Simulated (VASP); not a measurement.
# CsLiBr2 (CuAu-ordered zincblende type (invented)) (P-4m2) in VASP: notebook

CsLiBr2 (CuAu-ordered zincblende type (invented)) is run at these levels: PBE; tasks: single point, relaxation of shape and atoms at fixed volume.

Program: VASP 6.6.1. These are calculated values, not measurements. Logs are shortened: lines on timing, memory, paths and dates and some standing lists are left out, and cuts for length are marked.

## Step 1: The cell of the first run

Symmetry: P-4m2, No. 115, tetragonal system. Conventional cell: a = 4.721 Å, b = 4.721 Å, c = 7.339 Å, α = 90.00°, β = 90.00°, γ = 90.00°. Within 3.5 Å of Li (site symmetry -4m2) lie 4 Br at 2.63 Å. Within 4.5 Å of Cs (site symmetry -4m2) lie 4 Br at 3.44 Å. Br (site symmetry 2mm) has 2 Li at 2.63 Å and 2 Cs at 3.44 Å within 3.5 Å.

## Step 2: Single point, PBE (40.90 Å³/atom)

The input, INCAR:

```
  PREC = Accurate
  ENCUT = 520
  EDIFF = 1E-6
  ISMEAR = 0
  SIGMA = 0.02
  LREAL = F
  LASPH = T
  NELM = 100
  ALGO = Normal
  ISIF = 2
  LWAVE = F
  LCHARG = F
  GGA = PE
  NBANDS = 21
```

The input, KPOINTS:

```
regular mesh
0
Gamma
  6 6 4
```

The input, POSCAR:

```
CsLiBr2
1.0
    4.7211850679      0.0000000000      0.0000000000
    0.0000000000      4.7211850679      0.0000000000
    0.0000000000      0.0000000000      7.3393923893
Li Cs Br
1 1 2
Direct
    0.0000000000      0.0000000000      0.0000000000
    0.5000000000      0.5000000000      0.5000000000
    0.0000000000      0.5000000000      0.1593028857
    0.5000000000      0.0000000000      0.8406971143
```

Potentials or basis: VASP PAW PBE potentials, release 64 (Li_sv, Cs_sv, Br).

Launch:

```bash
$ cat potpaw_PBE.64/Li_sv/POTCAR potpaw_PBE.64/Cs_sv/POTCAR potpaw_PBE.64/Br/POTCAR > POTCAR
$ mpirun -np 1 vasp_std > vasp.out
```

OUTCAR:

```text
PREC = Accurate
   ENCUT = 520
   EDIFF = 1E-6
   ISMEAR = 0
   LREAL = F
   LASPH = T
   NELM = 100
   ISIF = 2
   GGA = PE

 ion  position               nearest neighbor table
   1  0.000  0.000  0.000-   3 2.63   4 2.63   3 2.63   4 2.63
   2  0.500  0.500  0.500-
   3  0.000  0.500  0.159-   1 2.63   1 2.63
   4  0.500  0.000  0.841-   1 2.63   1 2.63

  LATTYP: Found a simple tetragonal cell.
 ALAT       =     4.7211850679
 C/A-ratio  =     1.5545657041

  Lattice vectors:

 A1 = (   4.7211850679,   0.0000000000,   0.0000000000)
 A2 = (   0.0000000000,   4.7211850679,   0.0000000000)
 A3 = (   0.0000000000,   0.0000000000,   7.3393923893)

Analysis of symmetry for initial positions (statically):
=====================================================================
 Subroutine PRICEL returns:
 Original cell was already a primitive cell.

 Routine SETGRP: Setting up the symmetry group for a
 simple tetragonal supercell.

 Subroutine GETGRP returns: Found  8 space group operations
 (whereof  8 operations were pure point group operations)
 out of a pool of 16 trial point group operations.

The static configuration has the point symmetry D_2d.

Analysis of symmetry for dynamics (positions and initial velocities):
=====================================================================
 Subroutine PRICEL returns:
 Original cell was already a primitive cell.

 Routine SETGRP: Setting up the symmetry group for a
 simple tetragonal supercell.

 Subroutine GETGRP returns: Found  8 space group operations
 (whereof  8 operations were pure point group operations)
 out of a pool of 16 trial point group operations.

The dynamic configuration has the point symmetry D_2d.

 Subroutine INISYM returns: Found  8 space group operations
 (whereof  8 operations are pure point group operations),
 and found     1 'primitive' translations

----------------------------------------------------------------------------------------

                                     Primitive cell

  volume of cell :     163.5920

  direct lattice vectors                    reciprocal lattice vectors
     4.721185068  0.000000000  0.000000000     0.211811227  0.000000000  0.000000000
[... 81 lines left out ...]
   PREC   = accura    normal or accurate (medium, high low for compatibility)
   ISTART =      0    job   : 0-new  1-cont  2-samecut
   ICHARG =      2    charge: 1-file 2-atom 10-const
   ISPIN  =      1    spin polarized calculation?
   LNONCOLLINEAR =      F non collinear calculations
   LSORBIT =      F    spin-orbit coupling
   LASPH  =      T    aspherical Exc in radial PAW
   ENCUT  =  520.0 eV  38.22 Ry    6.18 a.u.   8.78  8.78 13.65*2*pi/ulx,y,z
   NELM   =    100;   NELMIN=  2; NELMDL= -5     # of ELM steps
   EDIFF  = 0.1E-05   stopping-criterion for ELM
   LREAL  =      F    real-space projection
   EDIFFG = 0.1E-04   stopping-criterion for IOM
   NSW    =      0    number of steps for IOM
   IBRION =     -1    ionic relax: 0-MD 1-quasi-New 2-CG
   NFREE  =      0    steps in history (QN), initial steepest desc. (CG)
   ISIF   =      2    stress and relaxation
   ISYM   =      2    0-nonsym 1-usesym 2-fastsym
   POTIM  = 0.5000    time-step for ionic-motion
   TEBEG  =    0.0;   TEEND  =   0.0 temperature during run
   PSTRESS=    0.0 pullay stress
   NELECT =      26.0000    total number of electrons
   NUPDOWN=      -1.0000    fix difference up-down
   EMIN   =  10.00;   EMAX   =-10.00  energy-range for DOS
   EFERMI =   0.00;   METHOD = LEGACY
   ISMEAR =     0;   SIGMA  =   0.02  broadening in eV -4-tet -1-fermi 0-gaus
   EFERMI_NEDOS =   21; number of points for ismear=-14 and -15
   IALGO  =     38    algorithm
   IMIX   =      4    mixing-type and parameters
     AMIX     =   0.40;   BMIX     =  1.00
     AMIX_MAG =   1.60;   BMIX_MAG =  1.00
  volume/ion in A,a.u.               =      40.90       275.99
  Fermi-wavevector in a.u.,A,eV,Ry     =   0.886772  1.675756 10.699136  0.786364
  Thomas-Fermi vector in A             =   2.007982
   LORBIT       =      0    0 simple, 1 ext, 2 COOP (PROOUT), +10 PAW based schemes
   GGA     = PE    functional components
   LHFCALC =     F    Hartree Fock is set to
   AEXX    =    0.0000 exact exchange contribution
   IVDW    =     0    specifies the selected vdW correction
   LEPSILON=     F    determine dielectric tensor
   LRPA    =     F    only Hartree local field effects (RPA)
 non-spin polarized calculation
 Gauss-broadening in eV      SIGMA  =   0.02
  energy-cutoff  :      520.00
  volume of cell :      163.59
 maximum number of plane-waves:      4440
 NGX is ok and might be reduce to    36
   NGX = 17   NGY = 17   NGZ = 27

 number of electron      25.9999988 magnetization

 Free energy of the ion-electron system (eV)
  ---------------------------------------------------
  ext. energy  EPLUGINS =         0.00000000
  ---------------------------------------------------
  free energy    TOTEN  =       -12.31334285 eV

  energy without entropy =      -12.31334285  energy(sigma->0) =      -12.31334285

 E-fermi :  -1.1742     XC(G=0):  -6.7141

 val. band max:       -1.3951753818   @ k =   0.5000   0.5000   0.0000
 cond. band min:       2.1111982882   @ k =   0.0000   0.0000   0.0000
 fundamental gap:      3.5063736700
 Fermi energy:        -1.1741719068

 k-point     1 :       0.0000    0.0000    0.0000
  band No.  band energies     occupation
      1     -45.7920      2.00000
      2     -21.4912      2.00000
      3     -14.0693      2.00000
      4     -13.9155      2.00000
      5      -8.2969      2.00000
      6      -8.2969      2.00000
[... 565 lines left out ...]
     20       6.6213      0.00000
     21       6.7021      0.00000

 [... further k-points ...]
[... 5 lines left out ...]
  --------------------------------------------------------------------------------------
  -------------------------------------------------------------------------------------
  Total        0.3758644      0.3758644      0.3842910      0.0000000     -0.0000000      0.0000000
  in kB        3.6811173      3.6811173      3.7636452      0.0000000     -0.0000000      0.0000000
  external PRESSURE =       3.7086266 kB  Pullay stress =       0.0000000 kB

 VOLUME and BASIS-vectors are now :
 -----------------------------------------------------------------------------
  energy-cutoff  :      520.00
  volume of cell :      163.59
      direct lattice vectors                 reciprocal lattice vectors
     4.721185068  0.000000000  0.000000000     0.211811227  0.000000000  0.000000000
     0.000000000  4.721185068  0.000000000     0.000000000  0.211811227  0.000000000
     0.000000000  0.000000000  7.339392389     0.000000000  0.000000000  0.136251061

 POSITION                                       TOTAL-FORCE (eV/Angst)
 -----------------------------------------------------------------------------------
      0.00000      0.00000      0.00000         0.000000      0.000000      0.000000
      2.36059      2.36059      3.66970         0.000000     -0.000000      0.000000
      0.00000      2.36059      1.16919         0.000000      0.000000     -0.005670
      2.36059      0.00000      6.17021         0.000000     -0.000000      0.005670
 -----------------------------------------------------------------------------------
    total drift:                                0.000000      0.000000      0.000000

  FREE ENERGIE OF THE ION-ELECTRON SYSTEM (eV)
  ---------------------------------------------------
  free  energy   TOTEN  =       -12.3133428522 eV

  energy  without entropy=      -12.3133428522  energy(sigma->0) =      -12.31334285
```

stdout:

```text
POSCAR found type information on POSCAR LiCsBr
 POSCAR found :  3 types and       4 ions
 scaLAPACK will be used
 LDA part: xc-table for (Slater+PW92), standard interpolation
 POSCAR, INCAR and KPOINTS ok, starting setup
 FFT: planning ... GRIDC
 FFT: planning ... GRID_SOFT
 FFT: planning ... GRID
 WAVECAR not read
 entering main loop
```

Wall time 31 s (1 thread of Intel Xeon 6975P-C (Granite Rapids), shared host); peak memory 0.3 GiB.

Results:

* Free energy: -12.3133 eV
* Largest force: 0.006 eV/Å
* Band gap on the k mesh: 3.51 eV (least direct gap 3.79 eV)

Forces on the atoms (eV/Å):
```
Li   0.000  0.000  0.000
Cs   0.000  0.000  0.000
Br   0.000  0.000 -0.006
Br   0.000  0.000  0.006
```

Caveat: the cutoff is under 1.25 times the usual one of these potentials, so pressure, stress and relaxed cells hold a basis-set (Pulay) error; spin-orbit coupling is left out, which moves the levels of the heavy elements.

## Step 3: Single point, PBE

The input, INCAR:

```
SYSTEM = CsLiBr2
PREC = Accurate
ENCUT = 520
EDIFF = 1E-7
ISMEAR = 0
SIGMA = 0.01
LREAL = .False.
LASPH = .True.
NELM = 80
ALGO = Normal
ISIF = 2
LWAVE = .False.
LCHARG = .True.
GGA = PE
LELF = .True.
LVHAR = .True.
NBANDS = 21
```

The input, KPOINTS:

```
regular mesh
0
Gamma
  6 6 4
  0 0 0
```

POSCAR is that of step 2.

Potentials or basis: VASP PAW PBE potentials, release 64 (Li_sv, Cs_sv, Br).

Launch:

```bash
$ cat potpaw_PBE.64/Li_sv/POTCAR potpaw_PBE.64/Cs_sv/POTCAR potpaw_PBE.64/Br/POTCAR > POTCAR
$ mpirun -np 1 vasp_std > vasp.out
```

OUTCAR:

```text
SYSTEM = CsLiBr2
   PREC = Accurate
   ENCUT = 520
   EDIFF = 1E-7
   ISMEAR = 0
   LREAL = .False.
   LASPH = .True.
   NELM = 80
   ISIF = 2
   GGA = PE

 ion  position               nearest neighbor table
   1  0.000  0.000  0.000-   3 2.63   4 2.63   3 2.63   4 2.63
   2  0.500  0.500  0.500-
   3  0.000  0.500  0.159-   1 2.63   1 2.63
   4  0.500  0.000  0.841-   1 2.63   1 2.63

  LATTYP: Found a simple tetragonal cell.
 ALAT       =     4.7211850679
 C/A-ratio  =     1.5545657041

  Lattice vectors:

 A1 = (   4.7211850679,   0.0000000000,   0.0000000000)
 A2 = (   0.0000000000,   4.7211850679,   0.0000000000)
 A3 = (   0.0000000000,   0.0000000000,   7.3393923893)

Analysis of symmetry for initial positions (statically):
=====================================================================
 Subroutine PRICEL returns:
 Original cell was already a primitive cell.

 Routine SETGRP: Setting up the symmetry group for a
 simple tetragonal supercell.

 Subroutine GETGRP returns: Found  8 space group operations
[... 164 lines left out ...]
  ext. energy  EPLUGINS =         0.00000000
  ---------------------------------------------------
  free energy    TOTEN  =       -12.31334288 eV

  energy without entropy =      -12.31334288  energy(sigma->0) =      -12.31334288

 E-fermi :  -1.3219     XC(G=0):  -6.7141

 val. band max:       -1.3950636705   @ k =   0.5000   0.5000   0.0000
 cond. band min:       2.1112050932   @ k =   0.0000   0.0000   0.0000
 fundamental gap:      3.5062687637
 Fermi energy:        -1.3219177097

 k-point     1 :       0.0000    0.0000    0.0000
  band No.  band energies     occupation
      1     -45.7920      2.00000
      2     -21.4913      2.00000
      3     -14.0692      2.00000
      4     -13.9154      2.00000
      5      -8.2970      2.00000
      6      -8.2970      2.00000
[... 565 lines left out ...]
     20       6.6213      0.00000
     21       6.7021      0.00000

 [... further k-points ...]
[... 5 lines left out ...]
  --------------------------------------------------------------------------------------
  -------------------------------------------------------------------------------------
  Total        0.3737508      0.3737508      0.3821668      0.0000000     -0.0000000      0.0000000
  in kB        3.6604167      3.6604167      3.7428408      0.0000000     -0.0000000      0.0000000
  external PRESSURE =       3.6878914 kB  Pullay stress =       0.0000000 kB

 VOLUME and BASIS-vectors are now :
 -----------------------------------------------------------------------------
  energy-cutoff  :      520.00
  volume of cell :      163.59
      direct lattice vectors                 reciprocal lattice vectors
     4.721185068  0.000000000  0.000000000     0.211811227  0.000000000  0.000000000
     0.000000000  4.721185068  0.000000000     0.000000000  0.211811227  0.000000000
     0.000000000  0.000000000  7.339392389     0.000000000  0.000000000  0.136251061

 POSITION                                       TOTAL-FORCE (eV/Angst)
 -----------------------------------------------------------------------------------
      0.00000      0.00000      0.00000         0.000000      0.000000      0.000000
      2.36059      2.36059      3.66970         0.000000     -0.000000      0.000000
      0.00000      2.36059      1.16919         0.000000      0.000000     -0.005768
      2.36059      0.00000      6.17021        -0.000000     -0.000000      0.005768
 -----------------------------------------------------------------------------------
    total drift:                                0.000000      0.000000      0.000000

  FREE ENERGIE OF THE ION-ELECTRON SYSTEM (eV)
  ---------------------------------------------------
  free  energy   TOTEN  =       -12.3133428768 eV

  energy  without entropy=      -12.3133428768  energy(sigma->0) =      -12.31334288
```

It took 35 s on 1 thread of Intel Xeon 6975P-C (Granite Rapids), shared host; peak memory 0.3 GiB.

Results:

- Free energy: -12.3133 eV
- Largest force: 0.006 eV/Å
- Band gap on the k mesh: 3.51 eV (least direct gap 3.79 eV)

Forces on the atoms (eV/Å):
```
Li   0.000  0.000  0.000
Cs   0.000  0.000  0.000
Br   0.000  0.000 -0.006
Br   0.000  0.000  0.006
```

Levels at points of the mesh, in eV from the valence-band top:
| k point | band 10 | band 11 | band 12 | band 13 | band 14 | band 15 | band 16 | band 17 |
| --- | --- | --- | --- | --- | --- | --- | --- | --- |
| (0.00, 0.00, 0.00) | -1.08 | -0.46 | -0.28 | -0.28 | 3.51 | 4.76 | 5.84 | 7.22 |
| (0.50, 0.00, 0.00) | -0.94 | -0.45 | -0.44 | -0.34 | 5.13 | 5.89 | 6.01 | 6.91 |
| (0.50, 0.50, 0.00) | -0.95 | -0.82 | -0.82 | 0.00 | 4.74 | 6.01 | 6.01 | 8.12 |
| (0.00, 0.00, 0.50) | -1.05 | -0.78 | -0.20 | -0.20 | 4.22 | 5.18 | 5.79 | 6.02 |
| (0.50, 0.00, 0.50) | -0.94 | -0.56 | -0.35 | -0.16 | 5.49 | 5.51 | 6.30 | 6.56 |
| (0.50, 0.50, 0.50) | -0.88 | -0.77 | -0.77 | -0.41 | 4.89 | 5.56 | 5.56 | 8.45 |

Caveat: the cutoff is under 1.25 times the usual one of these potentials, so pressure, stress and relaxed cells hold a basis-set (Pulay) error; spin-orbit coupling is left out, which moves the levels of the heavy elements. A k mesh can miss the band edges.

## Step 4: Relaxation of shape and atoms at fixed volume, PBE (40.90 Å³/atom)

The input, INCAR:

```
SYSTEM = CsLiBr2
PREC = Accurate ; ENCUT = 600
EDIFF = 1E-6 ; ISMEAR = 0
SIGMA = 0.02 ; LREAL = .FALSE.
LASPH = .TRUE. ; NELM = 60
ALGO = Normal ; ISIF = 4
LWAVE = .FALSE. ; LCHARG = .FALSE.
GGA = PE ; IBRION = 2
NSW = 80 ; EDIFFG = -0.001
```

The input, KPOINTS:

```
regular mesh
0
G
  6 6 4
  0 0 0
```

The input, POSCAR:

```
CsLiBr2
1.0
    4.7513589666      0.0000000000      0.0000000000
    0.0000000000      4.7513589666      0.0000000000
    0.0000000000      0.0000000000      7.2464695476
Li Cs Br
1 1 2
Direct
    0.0000000000      0.0000000000      0.0000000000
    0.5000000000      0.5000000000      0.5000000000
    0.0000000000      0.5000000000      0.1586533226
    0.5000000000      0.0000000000      0.8413466774
```

Launch:

```bash
$ cat potpaw_PBE.64/Li_sv/POTCAR potpaw_PBE.64/Cs_sv/POTCAR potpaw_PBE.64/Br/POTCAR > POTCAR
$ mpirun -np 1 vasp_std > vasp.out
```

Run time: 4.3 min. Hardware: 1 thread of Intel Xeon 6975P-C (Granite Rapids), shared host; peak memory 0.37 GiB.

Results (log left out):

```yaml
Free_energy: -12.3128 eV
Energy_gained_by_relaxing: 0.2 meV/atom
Ionic_steps: 19
Pressure_after_relaxing: 0.4 GPa
Band_gap_on_the_k_mesh: 3.50 eV (least direct gap 3.79 eV)
```

The path:
```
step  energy change (eV)  largest force (eV/Å)  pressure (GPa)  volume (Å³)
   1              0.0000                0.0344            0.41       163.59
   2             -0.0002                0.0266            0.40       163.59
   3             -0.0005                0.0036            0.38       163.59
   4             -0.0006                0.0038            0.37       163.59
   5             -0.0006                0.0045            0.37       163.59
   6             -0.0006                0.0060            0.37       163.59
   7             -0.0006                0.0053            0.37       163.59
   8             -0.0006                0.0012            0.37       163.59
   9             -0.0006                0.0054            0.38       163.59
  10             -0.0006                0.0023            0.38       163.59
  11             -0.0006                0.0024            0.37       163.59
  12             -0.0006                0.0026            0.37       163.59
  13             -0.0006                0.0019            0.37       163.59
  14             -0.0006                0.0016            0.36       163.59
  15             -0.0006                0.0018            0.36       163.59
  16             -0.0006                0.0018            0.36       163.59
  17             -0.0006                0.0020            0.36       163.59
  18             -0.0006                0.0011            0.36       163.59
  19             -0.0006                0.0004            0.36       163.59
```

Final structure:
```
Li Cs Br
1.0
     4.72427    0.00000    0.00000
     0.00000    4.72427    0.00000
     0.00000    0.00000    7.32980
Li Cs Br
1 1 2
Cartesian
  0.0000 0.0000 0.0000
  2.3621 2.3621 3.6649
  0.0000 2.3621 1.1637
  2.3621 0.0000 6.1661
```

Levels at points of the mesh, in eV from the valence-band top:
```csv
k point,band 9,band 10,band 11,band 12,band 13,band 14,band 15,band 16,band 17
"(0.00, 0.00, 0.00)",-1.09,-1.09,-0.47,-0.29,-0.29,3.50,4.76,5.83,7.22
"(0.50, 0.00, 0.00)",-1.14,-0.95,-0.45,-0.44,-0.34,5.12,5.88,6.00,6.90
"(0.50, 0.50, 0.00)",-1.25,-0.95,-0.83,-0.83,0.00,4.74,6.00,6.00,8.12
"(0.00, 0.00, 0.50)",-1.16,-1.06,-0.79,-0.20,-0.20,4.22,5.18,5.79,6.01
"(0.50, 0.00, 0.50)",-1.40,-0.94,-0.56,-0.35,-0.16,5.49,5.50,6.29,6.56
"(0.50, 0.50, 0.50)",-1.03,-0.89,-0.77,-0.77,-0.40,4.88,5.56,5.56,8.44
```

Caveat: the cutoff is under 1.25 times the usual one of these potentials, so pressure, stress and relaxed cells hold a basis-set (Pulay) error; spin-orbit coupling is left out, which moves the levels of the heavy elements. A k mesh can miss the band edges.

## Step 5: Summary

| task | cell | cutoff (eV) | smearing | gap on the mesh (eV) | largest force (eV/Å) |
| --- | --- | --- | --- | --- | --- |
| single point | a = 4.721, b = 4.721, c = 7.339 Å, 4 atoms | 520 | gaussian 0.02 eV | 3.51 | 0.01 |
| single point | a = 4.721, b = 4.721, c = 7.339 Å, 4 atoms | 520 | gaussian 0.01 eV | 3.51 | 0.01 |
| relaxation of shape and atoms at fixed volume | relaxed from a = 4.751, b = 4.751, c = 7.246 Å, 4 atoms | 600 | gaussian 0.02 eV | 3.50 | - |

Alike in all rows: level PBE; potentials or basis VASP PAW PBE potentials, release 64 (Li_sv, Cs_sv, Br); no spin polarisation; k mesh 6 × 6 × 4.

Caveats: the cutoff is under 1.25 times the usual one of these potentials, so pressure, stress and relaxed cells hold a basis-set (Pulay) error; spin-orbit coupling is left out, which moves the levels of the heavy elements.

Absolute energies hang on the potentials; compare differences alone.
